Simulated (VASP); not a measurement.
VASP runs on CoSn (space group P6/mmm) share one base input (PBE GGA, plane waves, VASP's PBE PAW potentials (set 64)) and change the settings named in each case.

POSCAR:
```
CoSn
1
    5.2460400000     0.0000000000     0.0000000000
   -2.6230200000     4.5432040000     0.0000000000
    0.0000000000     0.0000000000     4.1875900000
Co Sn
3 3
Direct
  0.0000000000   0.5000000000   0.0000000000
  0.5000000000   0.0000000000   0.0000000000
  0.5000000000   0.5000000000   0.0000000000
  0.6666670000   0.3333330000   0.5000000000
  0.3333330000   0.6666670000   0.5000000000
  0.0000000000   0.0000000000   0.0000000000
```

INCAR:
```
SYSTEM = CoSn
PREC = Accurate; ENCUT = 300; LREAL = F
LASPH = T
EDIFF = 1E-6; NELM = 100; ALGO = Normal
LMAXMIX = 4
ISMEAR = 0; SIGMA = 0.1
GGA = PE
ISIF = 2
LWAVE = F; LCHARG = F
```

File KPOINTS:
```
K-points
0
Gamma
 6 6 7
0 0 0
```

POTCAR, in this order: Co Sn_d (PBE.64 set). Program: vasp_std.

| change | E(σ→0) (eV/atom) | pressure (GPa) | −TS (eV) |
|---|---|---|---|
| base run | -5.5384 | 3.58 | -0.0069 |
| GGA = PS | -6.1637 | -2.44 | -0.0073 |
| GGA_COMPAT = .FALSE., LNONCOLLINEAR = .TRUE., LSORBIT = .TRUE., MAGMOM = 0.0 0.0 0.0 0.0 0.0 0.0 0.0 0.0 0.0 0.0 0.0 0.0 0.0 0.0 0.0 0.0 0.0 0.0, program vasp_ncl | -5.5683 | 3.60 | -0.0073 |
| KPOINTS 2×2×2 Γ-centred mesh | -5.6021 | 2.30 | -0.0250 |
 Energies of different potentials or functionals have different zeros.  Unless said otherwise, spin-orbit coupling is left out, though it shifts the bands of the heavy elements here. At 300 eV the pressure can carry a Pulay error.

Left out are runs that ran out of time, are held back, or changed the cell or the kind of run, fixed moments of cells without a moment, rows past the twelfth, gaps on odd meshes, pressures of charged cells and columns that move by less than the noise.

The structure comes from a computed database's CoSn entry; how it stands against other phases isn't given here. The cell was not relaxed at this level.
